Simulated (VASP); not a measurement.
All values below come from PBE GGA with D3 dispersion (Becke-Johnson damping), VASP's PBE PAW potentials (set 64) (plane waves; VASP 6.6.1).

The input files of a VASP run:

**POSCAR**
```
Si
1
   -3.2906367637     3.2906367637     3.2906367637
    3.2906367637    -3.2906367637     3.2906367637
    3.2906367637     3.2906367637    -3.2906367637
Si
8
Direct
  0.2053966852   0.2053966852   0.2053966852
  0.5000000000   1.0000000000   0.2946033148
  0.2946033148   0.5000000000   0.0000000000
  0.0000000000   0.2946033148   0.5000000000
  0.7946033148   0.7946033148   0.7946033148
  0.5000000000   0.0000000000   0.7053966852
  0.7053966852   0.5000000000   0.0000000000
  0.0000000000   0.7053966852   0.5000000000
```

INCAR:
```
! general
SYSTEM = Si
PREC   = Accurate
ENCUT  = 400
LREAL  = F   ! projection in real space or not
LASPH  = T   ! aspherical one-centre terms

! electronic loop
EDIFF  = 1E-6
NELM   = 100
ALGO   = Normal

! smearing
ISMEAR = 1   ! Methfessel-Paxton
SIGMA  = 0.1   ! width (eV)

! functional
GGA    = PE
IVDW   = 12   ! D3, Becke-Johnson

! ions
IBRION = 2   ! conjugate gradients
NSW    = 60
ISIF   = 3   ! ions, shape and volume
EDIFFG = -0.02   ! ionic stop

! output
LWAVE  = F
LCHARG = F
```

File KPOINTS:
```
Automatic mesh
0
Gamma
6 6 6
0 0 0
```

POTCAR, in this order: Si (PBE.64 set). Program: vasp_std.

Task: What does the run give for the energy per atom (σ→0), dispersion energy, volume per atom, band gap (on the k-mesh)?

Result: 
```yaml
energy per atom (σ→0): -5.614 eV/atom
dispersion_energy: -2.822 eV
band gap (on the k-mesh): none (metal, semimetal or under 0.01 eV)
volume_per_atom: 17.85 Å³/atom
```

### OSZICAR
```
...
       N       E                     dE             d eps       ncg     rms          rms(c)
DAV:   1    -0.420869403619E+02   -0.10867E-01   -0.17503E-02   771   0.642E-01    0.101E-01
DAV:   2    -0.420867995915E+02    0.14077E-03   -0.76139E-04   921   0.155E-01    0.625E-02
DAV:   3    -0.420866851915E+02    0.11440E-03   -0.17959E-04   851   0.640E-02    0.132E-02
DAV:   4    -0.420866828326E+02    0.23590E-05   -0.11529E-05   916   0.191E-02    0.132E-02
DAV:   5    -0.420866800748E+02    0.27577E-05   -0.10478E-06   523   0.587E-03    0.476E-03
DAV:   6    -0.420866793651E+02    0.70975E-06   -0.53824E-07   483   0.388E-03
   4 F= -.44908676E+02 E0= -.44908845E+02  d E =-.389396E-03
```

The structure comes from a measured Si entry (Ia-3) of the Crystallography Open Database, whose conditions weren't checked. This run relaxes it. Symmetry was kept, so distortions that lower it aren't found. The start is the result of an earlier pass.
